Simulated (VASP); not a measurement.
A run of VASP 6.6.1 is set up as follows.

Contents of INCAR:

```
SYSTEM = SiAuO2
PREC     = Accurate       ! precision mode
ENCUT    = 520            ! plane-wave cutoff, eV
EDIFF    = 1E-6           ! SCF threshold, eV
ISMEAR   = -1             ! smearing method
SIGMA    = 0.05           ! smearing width, eV
LREAL    = Auto         
LASPH    = .TRUE.         ! aspherical terms in the spheres
NELM     = 100            ! most SCF steps
ALGO     = Fast           ! electronic algorithm
ISIF     = 2              ! what is computed and relaxed
LWAVE    = .FALSE.        ! write WAVECAR
LCHARG   = .FALSE.        ! write CHGCAR
GGA      = PS             ! functional
NBANDS   = 68             ! bands
```

KPOINTS

```
Automatic mesh
0
G
  5 2 1
  0 0 0
```

File POSCAR:

```
SiAuO2
1.0
   -2.8925760000      0.0000000000      0.0000000000
    0.1404000000     12.4145530000      0.0000000000
    0.0000000000      0.0000000000    -14.2246410000
O Si Au
8 4 4
Direct
    0.8475377457      0.9416691040      0.9609233020
    0.2888507521      0.9317931141      0.8059359108
    0.6994649398      0.4320120910      0.8407978802
    0.2943727363      0.4403811398      0.6830655340
    0.7873494478      0.5796803155      0.9776650251
    0.2759815789      0.5735875468      0.7975925016
    0.7168715615      0.0716273071      0.8633688541
    0.3485583461      0.0592628667      0.6821476901
    0.3463085470      0.9877905391      0.9173484941
    0.7415689270      0.9917057022      0.7256399652
    0.2330923124      0.4989617427      0.9169212074
    0.7461465989      0.5002189769      0.7304820558
    0.7689755003      0.7457626545      0.9661604114
    0.2387082996      0.7656046899      0.7842149408
    0.7029537535      0.2584911434      0.8553484056
    0.2875955334      0.2418157947      0.6776551338
```

Potentials or basis: VASP PAW PBE potentials, release 64 (O, Si, Au).

Launch:

```sh
$ cat potpaw_PBE.64/O/POTCAR potpaw_PBE.64/Si/POTCAR potpaw_PBE.64/Au/POTCAR > POTCAR
$ mpirun -np 1 vasp_std > vasp.out
```

Q: Predict the largest force.

A: 4.628 eV/Å.

Q: Estimate the band gap on the k mesh.

A: None (metal or under the smearing width).

Forces on the atoms (eV/Å):
```
O   -0.105 -2.259 -3.180
O    0.125 -0.314  0.028
O   -1.310 -0.538 -1.220
O    2.267 -0.305  1.689
O    0.076 -2.563  1.965
O    0.968  1.535 -0.120
O   -0.918  3.788  1.024
O    3.801  1.764  1.964
Si   0.462  0.374  2.245
Si  -3.342 -1.565 -2.350
Si  -0.135  1.939 -0.279
Si  -1.727 -0.012 -1.914
Au  -0.074  0.634  0.159
Au   0.013 -1.864  0.029
Au  -0.182 -1.019  0.207
Au   0.083  0.405 -0.248
```

Caveat: the k mesh is coarse (spacing up to 0.43 Å⁻¹), so the values aren't converged; the PAW data sets were made with another functional, which shifts forces and pressure a little. The run has no spin-orbit coupling, so splittings on Au are missing.

Run time: the PBEsol single point behind this (16 atoms in its input) took 3.8 min on one MPI rank of Intel Xeon 6975P-C (Granite Rapids). The host was shared with other jobs, which can slow a run.
